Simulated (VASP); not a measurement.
VASP runs on SrCa (space group Pm-3m) share one base input (PBE GGA, plane waves, VASP's PBE PAW potentials (set 64)) and change the settings named in each case.

**KPOINTS**
```
Automatic mesh
0
Gamma
10 10 10
0 0 0
```

File POSCAR:
```
SrCa
4.4883640
  1.0000000000   0.0000000000   0.0000000000
  0.0000000000   1.0000000000   0.0000000000
  0.0000000000   0.0000000000   1.0000000000
Ca Sr
1 1
Cartesian
  0.0000000000   0.0000000000   0.0000000000
  0.5000000000   0.5000000000   0.5000000000
```

### INCAR
```
SYSTEM  =  SrCa
PREC  =  Accurate; ENCUT  =  300; LREAL  =  .FALSE.
LASPH  =  .TRUE.
EDIFF  =  1E-6; NELM  =  100; ALGO  =  Normal
LMAXMIX  =  4
ISMEAR  =  0; SIGMA  =  0.1
GGA  =  PE
ISIF  =  2
LWAVE  =  .FALSE.; LCHARG  =  .FALSE.
```

POTCAR, in this order: Ca_sv Sr_sv (PBE.64 set). Program: vasp_std.

```
change                                                                                                              E(σ→0) (eV/atom)  pressure (GPa)  −TS (eV)
------------------------------------------------------------------------------------------------------------------  ----------------  --------------  --------
base run                                                                                                                     -1.7548            0.71   -0.0134
GGA = PS                                                                                                                     -1.9682             [?]       [?]
GGA_COMPAT = .FALSE., LNONCOLLINEAR = .TRUE., LSORBIT = .TRUE., MAGMOM = 0.0 0.0 0.0 0.0 0.0 0.0, program vasp_ncl           -1.8001             [?]   -0.0134
KPOINTS 4×4×4 Γ-centred mesh                                                                                                 -1.7350            0.54   -0.0191
```

Task: What belongs in the gaps?

Result: 
- GGA_COMPAT = .FALSE., LNONCOLLINEAR = .TRUE., LSORBIT = .TRUE., MAGMOM = 0.0 0.0 0.0 0.0 0.0 0.0, program vasp_ncl, pressure (GPa): 0.70
- GGA = PS, pressure (GPa): -0.01
- GGA = PS, −TS (eV): -0.0131

Energies of different potentials or functionals have different zeros.  At 300 eV the pressure can carry a Pulay error.

Left out are runs that ran out of time, are held back, or changed the cell or the kind of run, fixed moments of cells without a moment, rows past the twelfth, gaps on odd meshes, pressures of charged cells and columns that move by less than the noise.

The structure was generated: SrCa was put into an ordered model structure, which need not be its known phase. The cell was not relaxed at this level.
